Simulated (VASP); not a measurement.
All values below come from PBE GGA, VASP's PBE PAW potentials (set 64) (plane waves; VASP).

A VASP calculation is set up with these files.

**POSCAR**
```
LiSi64
1
   10.9370747004     0.0000000000     0.0000000000
    0.0000000000    10.9370747004     0.0000000000
   -0.0000000000    -0.0000000000    10.9370747004
Si Li
64 1
Direct
  0.5000000000   0.0000000000   0.0000000000
  0.6250000000   0.1250000000   0.1250000000
  0.7500000000   0.2500000000   0.0000000000
  0.8750000000   0.3750000000   0.1250000000
  0.7500000000   0.0000000000   0.2500000000
  0.8750000000   0.1250000000   0.3750000000
  0.0000000000   0.0000000000   0.0000000000
  0.1250000000   0.1250000000   0.1250000000
  0.2500000000   0.2500000000   0.0000000000
  0.3739660000   0.3734850000   0.1251220000
  0.5000000000   0.5000000000   0.0000000000
  0.6250000000   0.6250000000   0.1250000000
  0.7500000000   0.7500000000   0.0000000000
  0.8750000000   0.8750000000   0.1250000000
  0.2500000000   0.0000000000   0.2500000000
  0.3710950000   0.1206910000   0.3718000000
  0.4977640000   0.2460350000   0.2539330000
  0.6254290000   0.3793020000   0.3786580000
  0.7500000000   0.5000000000   0.2500000000
  0.8750000000   0.6250000000   0.3750000000
  0.5000000000   0.0000000000   0.5000000000
  0.6250000000   0.1250000000   0.6250000000
  0.7500000000   0.2500000000   0.5000000000
  0.8750000000   0.3750000000   0.6250000000
  0.7500000000   0.0000000000   0.7500000000
  0.8750000000   0.1250000000   0.8750000000
  0.0000000000   0.5000000000   0.0000000000
  0.1250000000   0.6250000000   0.1250000000
  0.2500000000   0.7500000000   0.0000000000
  0.3750000000   0.8750000000   0.1250000000
  0.0000000000   0.2500000000   0.2500000000
  0.1260830000   0.3728400000   0.3766090000
  0.2471390000   0.5020650000   0.2510820000
  0.3759740000   0.6267570000   0.3753710000
  0.5000000000   0.7500000000   0.2500000000
  0.6250000000   0.8750000000   0.3750000000
  0.0000000000   0.0000000000   0.5000000000
  0.1250000000   0.1250000000   0.6250000000
  0.2536560000   0.2492650000   0.5004800000
  0.3761170000   0.3793120000   0.6265250000
  0.4995110000   0.4974630000   0.5035510000
  0.6250000000   0.6250000000   0.6250000000
  0.7500000000   0.7500000000   0.5000000000
  0.8750000000   0.8750000000   0.6250000000
  0.2500000000   0.0000000000   0.7500000000
  0.3750000000   0.1250000000   0.8750000000
  0.5000000000   0.2500000000   0.7500000000
  0.6250000000   0.3750000000   0.8750000000
  0.7500000000   0.5000000000   0.7500000000
  0.8750000000   0.6250000000   0.8750000000
  0.0000000000   0.7500000000   0.2500000000
  0.1250000000   0.8750000000   0.3750000000
  0.0000000000   0.5000000000   0.5000000000
  0.1250000000   0.6250000000   0.6250000000
  0.2500000000   0.7500000000   0.5000000000
  0.3750000000   0.8750000000   0.6250000000
  0.0000000000   0.2500000000   0.7500000000
  0.1250000000   0.3750000000   0.8750000000
  0.2500000000   0.5000000000   0.7500000000
  0.3750000000   0.6250000000   0.8750000000
  0.5000000000   0.7500000000   0.7500000000
  0.6250000000   0.8750000000   0.8750000000
  0.0000000000   0.7500000000   0.7500000000
  0.1250000000   0.8750000000   0.8750000000
  0.3761270000   0.3775520000   0.3754030000
```

File KPOINTS:
```
Automatic
0
G
1 1 1
0 0 0
```

### INCAR
```
# general
SYSTEM = LiSi64
PREC   = Normal
ENCUT  = 400
LREAL  = Auto
LASPH  = .TRUE.
ISYM   = 0
NELECT = 256.0

# electronic loop
EDIFF  = 1E-5
NELM   = 100
NELMIN = 4
ALGO   = Fast

# smearing
ISMEAR = 0
SIGMA  = 0.05

# functional
GGA    = PE

# ions
IBRION = 2
NSW    = 60
ISIF   = 2
EDIFFG = -0.03

# output
LWAVE  = .TRUE.
LCHARG = .FALSE.
```

POTCAR, in this order: Si Li (PBE.64 set). Program: vasp_gam.

The resulting files:

OSZICAR:
```
       N       E                     dE             d eps       ncg     rms          rms(c)
DAV:   1     0.114102103231E+04    0.11410E+04   -0.95918E+04   322   0.113E+03
DAV:   2    -0.204294089285E+03   -0.13453E+04   -0.12612E+04   428   0.202E+02
DAV:   3    -0.350441901639E+03   -0.14615E+03   -0.14007E+03   396   0.600E+01
DAV:   4    -0.354332004031E+03   -0.38901E+01   -0.38705E+01   380   0.121E+01
DAV:   5    -0.354420559222E+03   -0.88555E-01   -0.88301E-01   388   0.201E+00    0.276E+01
RMM:   6    -0.350076220529E+03    0.43443E+01   -0.27484E+00   322   0.250E+00    0.168E+01
RMM:   7    -0.348113457807E+03    0.19628E+01   -0.66992E+00   322   0.417E+00    0.112E+00
RMM:   8    -0.348158949707E+03   -0.45492E-01   -0.66527E-01   322   0.165E+00    0.530E-01
RMM:   9    -0.348183613249E+03   -0.24664E-01   -0.15983E-01   327   0.763E-01    0.531E-01
RMM:  10    -0.348186904600E+03   -0.32914E-02   -0.23112E-02   325   0.339E-01    0.425E-01
RMM:  11    -0.348190650428E+03   -0.37458E-02   -0.12841E-02   322   0.232E-01    0.194E-01
RMM:  12    -0.348190682567E+03   -0.32138E-04   -0.24504E-03   323   0.116E-01    0.614E-02
RMM:  13    -0.348190775803E+03   -0.93236E-04   -0.75436E-04   360   0.552E-02    0.107E-01
RMM:  14    -0.348190745599E+03    0.30204E-04   -0.16381E-04   321   0.252E-02    0.129E-01
RMM:  15    -0.348190752370E+03   -0.67718E-05   -0.95500E-05   300   0.171E-02
   1 F= -.34819075E+03 E0= -.34819075E+03  d E =-.348191E+03
       N       E                     dE             d eps       ncg     rms          rms(c)
DAV:   1    -0.348375689614E+03   -0.18494E+00   -0.48143E+00   356   0.398E+00    0.112E+00
RMM:   2    -0.348398027896E+03   -0.22338E-01   -0.29233E-01   322   0.114E+00    0.428E-01
RMM:   3    -0.348399806077E+03   -0.17782E-02   -0.49661E-02   322   0.531E-01    0.194E-01
RMM:   4    -0.348400483320E+03   -0.67724E-03   -0.10263E-02   347   0.240E-01    0.133E-01
RMM:   5    -0.348400571720E+03   -0.88399E-04   -0.15800E-03   331   0.968E-02    0.195E-02
RMM:   6    -0.348400615861E+03   -0.44141E-04   -0.49991E-04   345   0.479E-02    0.138E-02
RMM:   7    -0.348400621811E+03   -0.59506E-05   -0.78471E-05   275   0.186E-02
   2 F= -.34840062E+03 E0= -.34840062E+03  d E =-.209869E+00
       N       E                     dE             d eps       ncg     rms          rms(c)
DAV:   1    -0.348402549301E+03   -0.19334E-02   -0.65629E-02   396   0.464E-01    0.135E-01
RMM:   2    -0.348402850215E+03   -0.30091E-03   -0.39174E-03   322   0.133E-01    0.497E-02
RMM:   3    -0.348402877733E+03   -0.27518E-04   -0.66614E-04   322   0.619E-02    0.201E-02
RMM:   4    -0.348402886951E+03   -0.92171E-05   -0.13514E-04   324   0.280E-02    0.129E-02
RMM:   5    -0.348402888224E+03   -0.12735E-05   -0.22371E-05   213   0.116E-02
   3 F= -.34840289E+03 E0= -.34840289E+03  d E =-.212136E+00
       N       E                     dE             d eps       ncg     rms          rms(c)
DAV:   1    -0.348440842110E+03   -0.37955E-01   -0.66077E-01   348   0.151E+00    0.431E-01
RMM:   2    -0.348443810433E+03   -0.29683E-02   -0.35494E-02   322   0.413E-01    0.166E-01
RMM:   3    -0.348444160159E+03   -0.34973E-03   -0.59935E-03   325   0.189E-01    0.749E-02
RMM:   4    -0.348444226026E+03   -0.65867E-04   -0.11343E-03   342   0.855E-02    0.382E-02
RMM:   5    -0.348444242702E+03   -0.16676E-04   -0.20453E-04   332   0.358E-02    0.103E-02
RMM:   6    -0.348444247798E+03   -0.50964E-05   -0.50565E-05   250   0.167E-02
   4 F= -.34844425E+03 E0= -.34844425E+03  d E =-.413596E-01
       N       E                     dE             d eps       ncg     rms          rms(c)
DAV:   1    -0.348452507590E+03   -0.82649E-02   -0.42553E-01   348   0.122E+00    0.343E-01
RMM:   2    -0.348454458395E+03   -0.19508E-02   -0.23002E-02   322   0.333E-01    0.132E-01
RMM:   3    -0.348454699016E+03   -0.24062E-03   -0.38789E-03   325   0.152E-01    0.603E-02
RMM:   4    -0.348454741478E+03   -0.42462E-04   -0.72960E-04   340   0.689E-02    0.304E-02
RMM:   5    -0.348454752480E+03   -0.11002E-04   -0.13337E-04   320   0.291E-02    0.810E-03
RMM:   6    -0.348454755874E+03   -0.33947E-05   -0.33769E-05   227   0.138E-02
   5 F= -.34845476E+03 E0= -.34845476E+03  d E =-.518677E-01
       N       E                     dE             d eps       ncg     rms          rms(c)
DAV:   1    -0.348465492635E+03   -0.10740E-01   -0.32535E-01   364   0.108E+00    0.290E-01
RMM:   2    -0.348466905668E+03   -0.14130E-02   -0.17535E-02   322   0.299E-01    0.112E-01
RMM:   3    -0.348467064918E+03   -0.15925E-03   -0.31043E-03   325   0.138E-01    0.507E-02
RMM:   4    -0.348467102214E+03   -0.37296E-04   -0.59443E-04   346   0.625E-02    0.280E-02
RMM:   5    -0.348467110182E+03   -0.79686E-05   -0.10747E-04   314   0.258E-02    0.617E-03
RMM:   6    -0.348467112682E+03   -0.24999E-05   -0.24982E-05   218   0.118E-02
   6 F= -.34846711E+03 E0= -.34846711E+03  d E =-.123568E-01
       N       E                     dE             d eps       ncg     rms          rms(c)
DAV:   1    -0.348467740835E+03   -0.63065E-03   -0.36269E-02   364   0.360E-01    0.973E-02
RMM:   2    -0.348467901170E+03   -0.16034E-03   -0.19753E-03   322   0.100E-01    0.372E-02
RMM:   3    -0.348467919452E+03   -0.18282E-04   -0.34876E-04   325   0.464E-02    0.171E-02
RMM:   4    -0.348467923434E+03   -0.39818E-05   -0.65454E-05   301   0.210E-02
   7 F= -.34846792E+03 E0= -.34846792E+03  d E =-.131676E-01
       N       E                     dE             d eps       ncg     rms          rms(c)
DAV:   1    -0.348469338942E+03   -0.14195E-02   -0.39831E-02   348   0.389E-01    0.101E-01
RMM:   2    -0.348469514984E+03   -0.17604E-03   -0.21001E-03   322   0.103E-01    0.386E-02
RMM:   3    -0.348469539362E+03   -0.24378E-04   -0.38027E-04   325   0.483E-02    0.177E-02
RMM:   4    -0.348469544863E+03   -0.55013E-05   -0.77763E-05   321   0.223E-02
   8 F= -.34846954E+03 E0= -.34846954E+03  d E =-.162143E-02
       N       E                     dE             d eps       ncg     rms          rms(c)
DAV:   1    -0.348469596391E+03   -0.57029E-04   -0.18436E-03   380   0.830E-02    0.215E-02
RMM:   2    -0.348469604863E+03   -0.84716E-05   -0.97954E-05   322   0.227E-02    0.825E-03
RMM:   3    -0.348469606271E+03   -0.14084E-05   -0.19018E-05   191   0.108E-02    0.463E-03
RMM:   4    -0.348469606543E+03   -0.27231E-06   -0.31701E-06   176   0.446E-03
   9 F= -.34846961E+03 E0= -.34846961E+03  d E =-.168311E-02
       N       E                     dE             d eps       ncg     rms          rms(c)
DAV:   1    -0.348470175782E+03   -0.56951E-03   -0.14349E-02   348   0.230E-01    0.578E-02
RMM:   2    -0.348470230972E+03   -0.55189E-04   -0.69592E-04   322   0.602E-02    0.235E-02
RMM:   3    -0.348470237678E+03   -0.67060E-05   -0.12615E-04   325   0.281E-02    0.108E-02
RMM:   4    -0.348470239448E+03   -0.17702E-05   -0.25313E-05   203   0.129E-02
  10 F= -.34847024E+03 E0= -.34847024E+03  d E =-.632904E-03
```

### OUTCAR
```
------------------------ aborting loop because EDIFF is reached ----------------------------------------
  FORCE on cell =-STRESS in cart. coord.  units (eV):
  Direction    XX          YY          ZZ          XY          YZ          ZX
  --------------------------------------------------------------------------------------
  Total        0.2377187      0.2341580      0.2455576      0.0076776      0.0144068      0.0431410
  in kB        0.2911189      0.2867583      0.3007187      0.0094023      0.0176431      0.0528320
  external PRESSURE =       0.2928653 kB  Pullay stress =       0.0000000 kB
  volume of cell :     1308.29
      direct lattice vectors                 reciprocal lattice vectors
    10.937074700  0.000000000  0.000000000     0.091432127  0.000000000  0.000000000
     0.000000000 10.937074700  0.000000000     0.000000000  0.091432127  0.000000000
     0.000000000  0.000000000 10.937074700     0.000000000  0.000000000  0.091432127
 POSITION                                       TOTAL-FORCE (eV/Angst)
 -----------------------------------------------------------------------------------
      5.46283     10.93006     10.93073         0.002748     -0.002069      0.001182
      6.86812      1.33584      1.33568        -0.002802      0.000213      0.009490
      8.21300      2.73917     10.93168         0.001029     -0.005844     -0.000218
      9.56956      4.10117      1.37294         0.000285      0.000028     -0.002053
      8.21037     10.92954      2.73949         0.000406     -0.002415     -0.001305
      9.56948      1.36921      4.10118         0.000880      0.002585      0.000520
     10.93254     10.93467     10.93349         0.003238     -0.002574      0.009324
      1.36060      1.36405      1.36166         0.000172      0.002834      0.003231
      2.72884      2.72883     10.93677         0.001401      0.002184      0.000197
      4.09917      4.09964      1.35688         0.006031      0.000930     -0.005154
      5.47317      5.47159      0.00307        -0.002417      0.001557     -0.003813
      6.83814      6.83783      1.36506        -0.001970      0.001573      0.004878
      8.20327      8.20350     10.93621         0.002092     -0.002160      0.007111
      9.56792      9.56958      1.36449         0.004889      0.000842      0.001939
      2.72226     10.93148      2.72492         0.006416      0.006348      0.005261
      4.09771      1.34218      4.10158         0.002781      0.018042      0.005947
      5.50851      2.68815      2.70009         0.005249      0.013323     -0.012139
      6.85115      4.10206      4.10884         0.001248     -0.006975     -0.009913
      8.20139      5.47193      2.73086         0.004175     -0.001373      0.001383
      9.56922      6.82916      4.10167         0.000668      0.004841      0.005718
      5.47408     10.93097      5.47485         0.000722      0.000766      0.005484
      6.83711      1.36424      6.83764        -0.002118      0.003963      0.002081
      8.20650      2.72823      5.47640        -0.005814      0.000408     -0.000500
      9.56988      4.10068      6.83751        -0.002181      0.005062     -0.003105
      8.20221     10.93619      8.20293        -0.004612      0.001510      0.001165
      9.56724      1.36365      9.56896         0.009075     -0.000966      0.002099
     10.92691      5.46319     10.93169         0.001684      0.007918     -0.001631
      1.33227      6.87013      1.33453         0.003431      0.000429      0.007513
      2.73992      8.21033     10.92912        -0.006072     -0.000083      0.004717
      4.10088      9.56910      1.36884         0.001135      0.004007      0.003829
     10.93644      2.72897      2.73099        -0.005320     -0.001607     -0.001281
      1.35172      4.09839      4.10706         0.000528      0.000262     -0.002883
      2.68829      5.51192      2.69634         0.009135     -0.000364      0.002138
      4.10155      6.85542      4.10476        -0.006414      0.003958     -0.005127
      5.47495      8.20535      2.72864        -0.010020     -0.004442      0.013288
      6.83600      9.56857      4.10167        -0.003240      0.002220      0.002598
     10.92840     10.93070      5.46351         0.004555     -0.001999      0.005850
      1.33437      1.33426      6.87070         0.001856      0.002778      0.000416
      2.69886      2.68972      5.51497        -0.013650      0.006453     -0.001114
      4.10413      4.10414      6.86091        -0.005594     -0.003152     -0.009604
      5.51242      5.51641      5.51913         0.002881     -0.006737     -0.006523
      6.87388      6.87527      6.87494        -0.008078     -0.011867     -0.007128
      8.21610      8.21231      5.46350        -0.008072     -0.003793      0.005241
      9.57112      9.57210      6.83973        -0.000951     -0.000744     -0.005749
      2.73918     10.92856      8.21321        -0.002020      0.001062     -0.001437
      4.10116      1.36889      9.57150        -0.000480      0.003479     -0.002367
      5.47696      2.72831      8.20960         0.000043     -0.003064     -0.002909
      6.83544      4.10089      9.57591        -0.002336      0.004094     -0.008868
      8.21176      5.46312      8.21530         0.000998      0.004630      0.002210
      9.57079      6.83944      9.57114        -0.003353     -0.004152      0.000391
     10.92482      8.20943      2.74034         0.004023      0.003835     -0.001198
      1.36515      9.56856      4.10130         0.006565      0.002499      0.004967
     10.93480      5.47241      5.47719        -0.004299     -0.000302      0.000964
      1.36256      6.83998      6.83965         0.002179     -0.003297     -0.002165
      2.72678      8.20724      5.47635         0.004260     -0.004931     -0.003783
      4.10126      9.56899      6.83767         0.001362     -0.000161     -0.005630
     10.92879      2.73934      8.21367        -0.000431     -0.005429      0.000477
      1.36745      4.10138      9.57342         0.003115      0.000482     -0.005608
      2.72492      5.47600      8.20857         0.004709     -0.007910     -0.005073
      4.10108      6.83112      9.57347         0.003562      0.002937     -0.003001
      5.46321      8.21221      8.21748         0.000784     -0.002274     -0.005830
      6.83932      9.57196      9.57267        -0.006934     -0.002547     -0.002342
     10.93528      8.20517      8.20422         0.004165     -0.007728      0.005345
      1.36408      9.56890      9.57040         0.002252      0.004097      0.003506
      4.10547      4.11178      4.10738        -0.007549     -0.021189     -0.001009
 -----------------------------------------------------------------------------------
    total drift:                               -0.006724      0.006454      0.017115
  FREE ENERGIE OF THE ION-ELECTRON SYSTEM (eV)
  ---------------------------------------------------
  free  energy   TOTEN  =      -348.4702394478 eV

  energy  without entropy=     -348.4702394478  energy(sigma->0) =     -348.47023945

 reached required accuracy - stopping structural energy minimisation
```
(Selected blocks of OUTCAR.)

File CONTCAR:
```
LiSi64
   1.00000000000000
    10.9370747004000002    0.0000000000000000    0.0000000000000000
     0.0000000000000000   10.9370747004000002    0.0000000000000000
     0.0000000000000000    0.0000000000000000   10.9370747004000002
  Si              Li
    64     1
Direct
     0.4994780842409567    0.9993585565537741    0.9994197791693439
     0.6279665796917273    0.1221386346072419    0.1221241829835328
     0.7509317913504993    0.2504480386828371    0.9995066206346759
     0.8749651237056992    0.3749783889685636    0.1255305462416586
     0.7506915753301052    0.9993107259733452    0.2504777145057704
     0.8749581621959328    0.1251900453258799    0.3749796325001525
     0.9995853095472602    0.9997797286983842    0.9996721547400451
     0.1244029726841801    0.1247175903547008    0.1244992287075909
     0.2495040887136746    0.2495027387937405    0.9999720345276445
     0.3747953836668955    0.3748386386594585    0.1240626500366007
     0.5004234277845468    0.5002790343086646    0.0002802806578274
     0.6252256459079613    0.6251973979642178    0.1248106506211461
     0.7500423166838883    0.7500630589492014    0.9999212925283534
     0.8748154647947377    0.8749667065501513    0.1247583423336114
     0.2489016024538581    0.9994888417526651    0.2491450137364276
     0.3746623354978417    0.1227182357676162    0.3750162736983610
     0.5036544724114335    0.2457832305300221    0.2468753304063058
     0.6264147735703088    0.3750599126664629    0.3756801124031425
     0.7498701316204240    0.5003105010036184    0.2496885377780168
     0.8749340270529607    0.6244048496713034    0.3750248241329450
     0.5005068141336706    0.9994414966815207    0.5005767744092795
     0.6251314404365950    0.1247351186374182    0.6251799681316290
     0.7503373010010322    0.2494477727334394    0.5007188020617828
     0.8749944397609329    0.3749336106849577    0.6251681451754885
     0.7499453580921520    0.9999189883557710    0.7500111762344047
     0.8747533599231295    0.1246818465046442    0.8749101963862482
     0.9990706128406215    0.4995113209717445    0.9995072092501132
     0.1218121325269343    0.6281509456660654    0.1220184815524302
     0.2505164096364774    0.7506882494919845    0.9992730150598232
     0.3749525573068442    0.8749232560123326    0.1251556336802369
     0.9999423173577912    0.2495153119116331    0.2496998051086633
     0.1235907832447121    0.3747242060077349    0.3755170727143952
     0.2457960353450360    0.5039662919342521    0.2465320432266572
     0.3750130374949690    0.6268053173233868    0.3753072410947366
     0.5005861674186571    0.7502327171381569    0.2494851792133069
     0.6250298011299461    0.8748750171579651    0.3750243746826738
     0.9992064697322796    0.9994175971480794    0.4995401173355390
     0.1220047127530401    0.1219940511548100    0.6282030855738783
     0.2467622482095646    0.2459263920048727    0.5042452790805336
     0.3752488996401454    0.3752502539523305    0.6273072656578937
     0.5040121835064861    0.5043770078408248    0.5046259859445968
     0.6284931539064944    0.6286208851071226    0.6285903670634627
     0.7512151372170752    0.7508685302179049    0.4995390307659119
     0.8751076612044402    0.8751979096270577    0.6253710356625692
     0.2504493722701848    0.9992210968935045    0.7509514286746424
     0.3749773697327192    0.1251604171079058    0.8751422053554168
     0.5007704364358444    0.2494548082186734    0.7506215569916269
     0.6249784043992931    0.3749529411046068    0.8755461546583618
     0.7508189907336280    0.4995044232482476    0.7511420683863685
     0.8750778288619792    0.6253445115073910    0.8751095889019423
     0.9988795586499486    0.7506054475137767    0.2505553443858664
     0.1248190003507808    0.8748741052147786    0.3749909554515724
     0.9997923079556393    0.5003544779506429    0.5007909917179035
     0.1245817814691572    0.6253934964889369    0.6253633855184584
     0.2493153595145122    0.7504051498504855    0.5007146257946634
     0.3749873682353164    0.8749135411102493    0.6251831576269137
     0.9992423364269151    0.2504640677129028    0.7509937692988558
     0.1250287538439207    0.3749979815965483    0.8753183376041427
     0.2491448536278905    0.5006825306114276    0.7505266404268257
     0.3749700252918291    0.6245838697383657    0.8753226043428316
     0.4995125063587919    0.7508602235174003    0.7513415772612120
     0.6253335455528460    0.8751850437691941    0.8752493637241457
     0.9998359830835470    0.7502163366548941    0.7501292828387645
     0.1247209122208935    0.8749050353931995    0.8750418215260570
     0.3753720022604298    0.3759485447490149    0.3755466521040285
```

At this cut-off the stress carries a Pulay error, which pulls relaxed volumes low. The cell is charged, with a uniform compensating background. The supercell is sampled at Γ alone, which is coarse: total energies, pressure and levels can be off, energies of defects by several tenths of an eV.

The cell is a supercell with a defect, built from Si (diamond): Li_i, charge +1. The run is not spin-polarised, so no state with unpaired spins was tried.
